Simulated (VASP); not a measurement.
# Hf3Nb2Ga3 (P1) in VASP: a series of runs

One crystal, Hf3Nb2Ga3, is run at these levels: PBE; tasks: single point.

All numbers are computed with VASP 6.6.1; they aren't measurements. Logs are shortened: lines on timing, memory, paths and dates and some standing lists are left out, and cuts for length are marked.

## 1. Starting point

The typed cell holds 16 atoms: a = 8.024 Å, b = 8.156 Å, c = 5.357 Å, α = 92.17°, β = 88.80°, γ = 58.08°.

The cell was built by a generator and needn't be a form met in nature.

## 2. Single point, PBE

INCAR reads:

```
PREC = Accurate ; ENCUT = 520
EDIFF = 1E-7 ; ISMEAR = -1
SIGMA = 0.1 ; LREAL = Auto
LASPH = T ; NELM = 100
ALGO = Normal ; ISIF = 2
LWAVE = F ; LCHARG = T
GGA = PE ; LELF = T
LVHAR = T ; NBANDS = 109
```

KPOINTS reads:

```
Automatic mesh
0
Gamma
  2 2 3
```

POSCAR reads:

```
Hf3Nb2Ga3
1.0
    3.8596500000      7.0347950000      0.0852460000
   -3.9919270000      7.1111640000     -0.1519140000
    0.1639560000     -0.0266100000      5.3542940000
Nb Hf Ga
4 6 6
Direct
    0.3595831395      0.3171484908      0.9627434115
    0.7051177812      0.6517585357      0.5042795139
    0.6904820672      0.6654730535      0.9864642919
    0.3202981144      0.3179085640      0.5058440251
    0.2612489199      0.7641142363      0.2684796959
    0.2247065095      0.0126330544      0.7670030459
    0.9967684110      0.2483816819      0.2605903103
    0.7485560881      0.2544740681      0.7608589968
    0.7441798394      0.0179827829      0.2403281332
    0.9881579923      0.7735934448      0.7742111581
    0.5885991326      0.3857482640      0.2017813815
    0.5792882384      0.0240771442      0.7125713773
    0.0199779388      0.6143871885      0.2475295484
    0.4120016913      0.6026955387      0.7336435754
    0.3879878761     -0.0076036164      0.2762723694
   -0.0056822861      0.3935655478      0.8030604051
```

Potentials or basis: VASP PAW PBE potentials, release 64 (Nb_sv, Hf_pv, Ga_d).

The run is started by

```console
cat potpaw_PBE.64/Nb_sv/POTCAR potpaw_PBE.64/Hf_pv/POTCAR potpaw_PBE.64/Ga_d/POTCAR > POTCAR
mpirun -np 1 vasp_std > vasp.out
```

OUTCAR:

```text
PREC = Accurate
   ENCUT = 520
   EDIFF = 1E-7
   ISMEAR = -1
   LREAL = Auto
   LASPH = T
   NELM = 100
   ISIF = 2
   GGA = PE

 ion  position               nearest neighbor table
   1  0.360  0.317  0.963-  12 2.41   4 2.47  11 2.54  16 2.82  13 2.86  14 2.89   4 2.92   8 3.05
                             9 3.19   6 3.34
   2  0.705  0.652  0.504-   3 2.58  13 2.72  16 2.76   3 2.78  12 2.82  14 2.85  15 2.93   7 3.07
                            10 3.26   8 3.42   5 3.46
   3  0.690  0.665  0.986-  16 2.42   2 2.58   2 2.78  15 2.85  13 2.86  14 2.89  10 3.16   8 3.31
                             9 3.37   7 3.39   5 3.40
   4  0.320  0.318  0.506-   1 2.47  12 2.51  15 2.66  13 2.79  16 2.79   1 2.92  11 2.96   9 3.21
                             7 3.23   6 3.31  10 3.46
   5  0.261  0.764  0.268-  15 2.55  13 2.78  11 2.80  14 2.85  14 3.05   6 3.20   6 3.35   7 3.36
                             3 3.40  10 3.42  10 3.45   2 3.46   9 3.53
   6  0.225  0.013  0.767-  16 2.64  14 2.85  15 2.87  12 2.90  15 3.02   7 3.12   5 3.20   8 3.25
                             4 3.31   1 3.34   5 3.35   7 3.36  10 3.36
   7  0.997  0.248  0.261-  15 2.70  16 2.76  11 2.88   2 3.07  13 3.09  16 3.09   6 3.12   4 3.23
                             8 3.29   5 3.36   8 3.36   6 3.36   3 3.39   9 3.42
   8  0.749  0.254  0.761-  11 2.57  14 2.71  16 2.76  12 2.85   1 3.05   6 3.25  11 3.27   9 3.28
                             7 3.29   3 3.31  10 3.34   9 3.34   7 3.36   2 3.42
   9  0.744  0.018  0.240-  11 2.59  12 2.82  13 2.84  15 2.98  10 3.05  12 3.14   1 3.19   4 3.21
                             8 3.28   8 3.34   3 3.37   7 3.42   5 3.53  10 3.54
  10  0.988  0.774  0.774-  12 2.84  13 2.85  14 2.91  13 3.01   9 3.05  16 3.08   3 3.16   2 3.26
                             8 3.34   6 3.36   5 3.42   5 3.45   4 3.46   9 3.54
  11  0.589  0.386  0.202-   1 2.54   8 2.57   9 2.59   5 2.80   7 2.88   4 2.96   8 3.27
  12  0.579  0.024  0.713-   1 2.41   4 2.51   9 2.82   2 2.82  10 2.84   8 2.85  15 2.90   6 2.90
                             9 3.14
  13  0.020  0.614  0.248-   2 2.72   5 2.78   4 2.79   9 2.84  10 2.85   3 2.86   1 2.86  10 3.01
                             7 3.09
  14  0.412  0.603  0.734-   8 2.71   5 2.85   6 2.85   2 2.85   1 2.89   3 2.89  10 2.91   5 3.05

  15  0.388  0.992  0.276-   5 2.55   4 2.66   7 2.70   3 2.85   6 2.87  12 2.90   2 2.93   9 2.98
                             6 3.02
  16  0.994  0.394  0.803-   3 2.42   6 2.64   8 2.76   7 2.76   2 2.76   4 2.79   1 2.82  10 3.08
                             7 3.09

  LATTYP: Found a triclinic cell.
 ALAT       =     7.8555291659
 B/A-ratio  =     1.0215090465
 C/A-ratio  =     0.6819234799
 COS(alpha) =     0.0209846336
 COS(beta)  =     0.0608152576
 COS(gamma) =     0.4725396579

  Lattice vectors:

 A1 = (   7.8515770000,  -0.0763690000,   0.2371600000)
 A2 = (   3.8596500000,   7.0347950000,   0.0852460000)
 A3 = (   0.1639560000,  -0.0266100000,   5.3542940000)

Analysis of symmetry for initial positions (statically):
=====================================================================
 Subroutine PRICEL returns:
 Original cell was already a primitive cell.

 Routine SETGRP: Setting up the symmetry group for a
 triclinic supercell.

 Subroutine GETGRP returns: Found  1 space group operations
 (whereof  1 operations were pure point group operations)
 out of a pool of  2 trial point group operations.

The static configuration has the point symmetry C_1 .

Analysis of symmetry for dynamics (positions and initial velocities):
=====================================================================
 Subroutine PRICEL returns:
 Original cell was already a primitive cell.

 Routine SETGRP: Setting up the symmetry group for a
 triclinic supercell.

 Subroutine GETGRP returns: Found  1 space group operations
 (whereof  1 operations were pure point group operations)
 out of a pool of  2 trial point group operations.

The dynamic configuration has the point symmetry C_1 .

 Subroutine INISYM returns: Found  1 space group operations
 (whereof  1 operations are pure point group operations),
 and found     1 'primitive' translations

----------------------------------------------------------------------------------------

                                     Primitive cell

  volume of cell :     297.0374

  direct lattice vectors                    reciprocal lattice vectors
     3.859650000  7.034795000  0.085246000     0.128169789  0.071873252 -0.003567540
    -3.991927000  7.111164000 -0.151914000    -0.126814433  0.069525671  0.004228768
[... 50 lines left out ...]
 Generating k-lattice:

  Cartesian coordinates                     Fractional coordinates (reciprocal lattice)
     0.064084894  0.035936626 -0.001783770     0.500000000  0.000000000  0.000000000
    -0.063407217  0.034762835  0.002114384    -0.000000000  0.500000000 -0.000000000
    -0.001879541  0.000276103  0.062314255    -0.000000000  0.000000000  0.333333333

  Length of vectors
     0.073494875  0.072342245  0.062343206

  Shift w.r.t. Gamma in fractional coordinates (k-lattice)
     0.000000000  0.000000000  0.000000000

 Subroutine IBZKPT returns following result:
 ===========================================

 Found      8 irreducible k-points:

 Following reciprocal coordinates:
            Coordinates               Weight
  0.000000  0.000000  0.000000      1.000000
  0.500000  0.000000  0.000000      1.000000
  0.000000  0.500000 -0.000000      1.000000
  0.500000  0.500000 -0.000000      1.000000
  0.000000  0.000000  0.333333      2.000000
  0.500000 -0.000000  0.333333      2.000000
  0.000000  0.500000  0.333333      2.000000
  0.500000  0.500000  0.333333      2.000000
   k-points           NKPTS =      8   k-points in BZ     NKDIM =      8   number of bands    NBANDS=    109
   number of dos      NEDOS =    301   number of ions     NIONS =     16
   total plane-waves  NPLWV = 153600
   dimension x,y,z NGX =    60 NGY =   64 NGZ =   40
   dimension x,y,z NGXF=   120 NGYF=  128 NGZF=   80
   ions per type =               4   6   6
   NGX,Y,Z   is equivalent  to a cutoff of  12.43, 13.04, 12.41 a.u.
   NGXF,Y,Z  is equivalent  to a cutoff of  24.86, 26.09, 24.83 a.u.
 SYSTEM =  unknown system
   PREC   = accura    normal or accurate (medium, high low for compatibility)
   ISTART =      0    job   : 0-new  1-cont  2-samecut
   ICHARG =      2    charge: 1-file 2-atom 10-const
   ISPIN  =      1    spin polarized calculation?
   LNONCOLLINEAR =      F non collinear calculations
   LSORBIT =      F    spin-orbit coupling
   LASPH  =      T    aspherical Exc in radial PAW
   ENCUT  =  520.0 eV  38.22 Ry    6.18 a.u.  14.92 15.17  9.96*2*pi/ulx,y,z
   NELM   =    100;   NELMIN=  2; NELMDL= -5     # of ELM steps
   EDIFF  = 0.1E-06   stopping-criterion for ELM
   LREAL  =      T    real-space projection
   EDIFFG = 0.1E-05   stopping-criterion for IOM
   NSW    =      0    number of steps for IOM
   IBRION =     -1    ionic relax: 0-MD 1-quasi-New 2-CG
   NFREE  =      0    steps in history (QN), initial steepest desc. (CG)
   ISIF   =      2    stress and relaxation
   ISYM   =      2    0-nonsym 1-usesym 2-fastsym
   POTIM  = 0.5000    time-step for ionic-motion
   TEBEG  =    0.0;   TEEND  =   0.0 temperature during run
   PSTRESS=    0.0 pullay stress
   NELECT =     190.0000    total number of electrons
   NUPDOWN=      -1.0000    fix difference up-down
   EMIN   =  10.00;   EMAX   =-10.00  energy-range for DOS
   EFERMI =   0.00;   METHOD = LEGACY
   ISMEAR =    -1;   SIGMA  =   0.10  broadening in eV -4-tet -1-fermi 0-gaus
   EFERMI_NEDOS =   21; number of points for ismear=-14 and -15
   IALGO  =     38    algorithm
   IMIX   =      4    mixing-type and parameters
     AMIX     =   0.40;   BMIX     =  1.00
     AMIX_MAG =   1.60;   BMIX_MAG =  1.00
  volume/ion in A,a.u.               =      18.56       125.28
  Fermi-wavevector in a.u.,A,eV,Ry     =   1.410552  2.665556 27.070912  1.989656
  Thomas-Fermi vector in A             =   2.532494
   LORBIT       =      0    0 simple, 1 ext, 2 COOP (PROOUT), +10 PAW based schemes
   GGA     = PE    functional components
   LHFCALC =     F    Hartree Fock is set to
   AEXX    =    0.0000 exact exchange contribution
   IVDW    =     0    specifies the selected vdW correction
   LEPSILON=     F    determine dielectric tensor
   LRPA    =     F    only Hartree local field effects (RPA)
 non-spin polarized calculation
  energy-cutoff  :      520.00
  volume of cell :      297.04
 maximum number of plane-waves:      8021
 NGX is ok and might be reduce to    60
   NGX = 29   NGY = 31   NGZ = 19

 number of electron     189.9999995 magnetization

 Free energy of the ion-electron system (eV)
  ---------------------------------------------------
  ext. energy  EPLUGINS =         0.00000000
  ---------------------------------------------------
  free energy    TOTEN  =      -121.72542421 eV

  energy without entropy =     -121.37850681  energy(sigma->0) =     -121.55196551

 E-fermi :   6.9432     XC(G=0): -11.8182

 val. band max:        6.9066551771   @ k =   0.0000   0.5000   0.3333
 cond. band min:       6.9507938751   @ k =   0.5000   0.5000  -0.0000
 fundamental gap:      0.0441386980
 Fermi energy:         6.9431603431

 k-point     1 :       0.0000    0.0000    0.0000
  band No.  band energies     occupation
      1     -47.6372      2.00000
      2     -47.6022      2.00000
      3     -47.3674      2.00000
      4     -47.3440      2.00000
      5     -24.5252      2.00000
      6     -24.3542      2.00000
[... 869 lines left out ...]
    106       8.7961      0.00000
    107       8.9918      0.00000
 [bands above 107 left out]

------------------------ aborting loop because EDIFF is reached ----------------------------------------

  FORCE on cell =-STRESS in cart. coord.  units (eV):
  Direction    XX          YY          ZZ          XY          YZ          ZX
  --------------------------------------------------------------------------------------
  -------------------------------------------------------------------------------------
  Total       17.0029009     -4.3777053     11.8157041     -0.8050622      1.2640733     -9.1038208
  in kB       91.7112215    -23.6127175     63.7322219     -4.3423906      6.8182311    -49.1047102
  external PRESSURE =      43.9435753 kB  Pullay stress =       0.0000000 kB

 VOLUME and BASIS-vectors are now :
 -----------------------------------------------------------------------------
  energy-cutoff  :      520.00
  volume of cell :      297.04
      direct lattice vectors                 reciprocal lattice vectors
     3.859650000  7.034795000  0.085246000     0.128169789  0.071873252 -0.003567540
    -3.991927000  7.111164000 -0.151914000    -0.126814433  0.069525671  0.004228768
     0.163956000 -0.026610000  5.354294000    -0.005638624  0.000828310  0.186942765

 POSITION                                       TOTAL-FORCE (eV/Angst)
 -----------------------------------------------------------------------------------
      0.27968      4.75927      5.13729        -2.748367     -1.116980      3.192147
      0.20242      9.58170      2.66116        -1.106624     -0.817349     -0.818093
      0.17024      9.56344      5.23959        -2.601704     -0.559433      1.936311
      0.05011      4.50047      2.68745        -1.951295      1.825544     -2.019043
     -1.99794      7.26443      1.34371        -0.133327     -1.656849     -0.501151
      0.94261      1.65019      4.12400         1.433450     -0.077651      0.031431
[... 8 lines left out ...]
     -2.41878      9.77916      1.36156         0.665907      1.398355     -0.665126
      2.39830      9.77216      4.32479         1.376820      1.026301     -1.566582
 -----------------------------------------------------------------------------------
    total drift:                                0.002779     -0.001385      0.005219

  FREE ENERGIE OF THE ION-ELECTRON SYSTEM (eV)
  ---------------------------------------------------
  free  energy   TOTEN  =      -121.7254242063 eV

  energy  without entropy=     -121.3785068062  energy(sigma->0) =     -121.55196551
```

Run time: 8.9 min. Hardware: 1 thread of Intel Xeon Platinum 8488C (Sapphire Rapids), shared host; peak memory 0.5 GiB.

Results:

```
Free energy            : -121.7254 eV
Pressure               : 4.4 GPa
Largest force          : 4.358 eV/Å
Band gap on the k mesh : none (metal or under the smearing width)
```

Forces in eV/Å, atoms in the order of the input:
```
Nb  -2.748 -1.117  3.192
Nb  -1.107 -0.817 -0.818
Nb  -2.602 -0.559  1.936
Nb  -1.951  1.826 -2.019
Hf  -0.133 -1.657 -0.501
Hf   1.433 -0.078  0.031
Hf  -0.332 -0.145  0.431
Hf   0.955 -0.077 -1.770
Hf   1.347 -0.815 -0.152
Hf   1.105 -0.052 -0.869
Ga  -0.925  2.256  2.654
Ga   3.767 -0.767  0.002
Ga   0.034 -0.120 -0.033
Ga  -0.886 -0.302  0.147
Ga   0.666  1.398 -0.665
Ga   1.377  1.026 -1.567
```

Stress tensor (GPa, compression positive):
```
 9.17 -0.43 -4.91
-0.43 -2.36  0.68
-4.91  0.68  6.37
```

Caveat: the k mesh is coarse (spacing up to 0.46 Å⁻¹), so the values aren't converged; forces of over 1 eV/Å show positions far from the minimum, so gaps and moduli don't describe the material at rest. The run has no spin-orbit coupling, so splittings on Hf are missing.

[end of part 1 of 2]
